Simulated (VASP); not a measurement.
OSZICAR of a VASP run on MgSe (relaxed from the rock salt structure, space group Fm-3m):

File OSZICAR:
```
       N       E                     dE             d eps       ncg     rms          rms(c)
DAV:   1     0.509843284098E+01    0.50984E+01   -0.31419E+03   592   0.658E+02
DAV:   2    -0.219205119364E+02   -0.27019E+02   -0.26606E+02   752   0.963E+01
DAV:   3    -0.227206755773E+02   -0.80016E+00   -0.80016E+00   680   0.222E+01
DAV:   4    -0.227234545573E+02   -0.27790E-02   -0.27790E-02   864   0.150E+00
DAV:   5    -0.227234574595E+02   -0.29022E-05   -0.29022E-05   704   0.372E-02    0.340E+00
DAV:   6    -0.213435072934E+02    0.13800E+01   -0.99862E-01   688   0.679E+00    0.254E+00
DAV:   7    -0.211592527607E+02    0.18425E+00   -0.43898E-01   592   0.356E+00    0.777E-01
DAV:   8    -0.213286257985E+02   -0.16937E+00   -0.24383E-01   672   0.397E+00    0.653E-01
DAV:   9    -0.213147876433E+02    0.13838E-01   -0.52063E-02   576   0.208E+00    0.161E-01
DAV:  10    -0.213139950618E+02    0.79258E-03   -0.19803E-04   880   0.148E-01    0.166E-01
DAV:  11    -0.213739469851E+02   -0.59952E-01   -0.22288E-02   584   0.135E+00    0.138E-01
DAV:  12    -0.213769020240E+02   -0.29550E-02   -0.38926E-03   680   0.791E-01    0.124E-01
DAV:  13    -0.213782194843E+02   -0.13175E-02   -0.81816E-04   576   0.236E-01    0.158E-01
DAV:  14    -0.213782007262E+02    0.18758E-04   -0.38160E-04   584   0.146E-01    0.159E-01
DAV:  15    -0.213782370281E+02   -0.36302E-04   -0.18568E-05   648   0.453E-02    0.152E-01
DAV:  16    -0.213782365497E+02    0.47835E-06   -0.12305E-06   736   0.155E-02    0.142E-01
DAV:  17    -0.213782624732E+02   -0.25924E-04   -0.85341E-06   576   0.404E-02    0.119E-01
DAV:  18    -0.213782623264E+02    0.14678E-06   -0.19843E-06   592   0.176E-02    0.111E-01
DAV:  19    -0.213782818925E+02   -0.19566E-04   -0.10746E-05   592   0.419E-02    0.718E-02
DAV:  20    -0.213782806589E+02    0.12335E-05   -0.16242E-05   624   0.424E-02    0.329E-02
DAV:  21    -0.213782826611E+02   -0.20021E-05   -0.43776E-06   608   0.213E-02    0.139E-02
DAV:  22    -0.213782813296E+02    0.13314E-05   -0.54019E-07   600   0.815E-03    0.997E-03
DAV:  23    -0.213782814615E+02   -0.13186E-06   -0.15486E-06   576   0.110E-02    0.386E-03
DAV:  24    -0.213782793350E+02    0.21265E-05   -0.13536E-07   576   0.469E-03    0.152E-03
DAV:  25    -0.213782800983E+02   -0.76330E-06   -0.14298E-08   312   0.154E-03    0.895E-04
DAV:  26    -0.213782793902E+02    0.70813E-06   -0.50082E-09   288   0.954E-04    0.825E-05
DAV:  27    -0.213782797389E+02   -0.34873E-06   -0.19634E-09   304   0.532E-04    0.863E-06
DAV:  28    -0.213782796482E+02    0.90697E-07   -0.20839E-10   304   0.169E-04
   1 F= -.21378280E+02 E0= -.21378280E+02  d E =0.000000E+00
       N       E                     dE             ncg
       N       E                     dE             ncg
```

Which electronic solver shows in the log?

It is blocked Davidson (ALGO = Normal, or the opening steps of other solvers). The INCAR had ALGO = Normal.

Can the final energy be trusted as converged?

The calculation finished and met its thresholds. It stopped with EDIFF = 1E-7, NELM = 100 (r2SCAN meta-GGA, plane waves, VASP's PBE PAW potentials (set 64)).

The structure was generated: MgSe was put into the rock salt type (Fm-3m), which need not be its known phase. It was relaxed first, which changed the volume by -9 %.
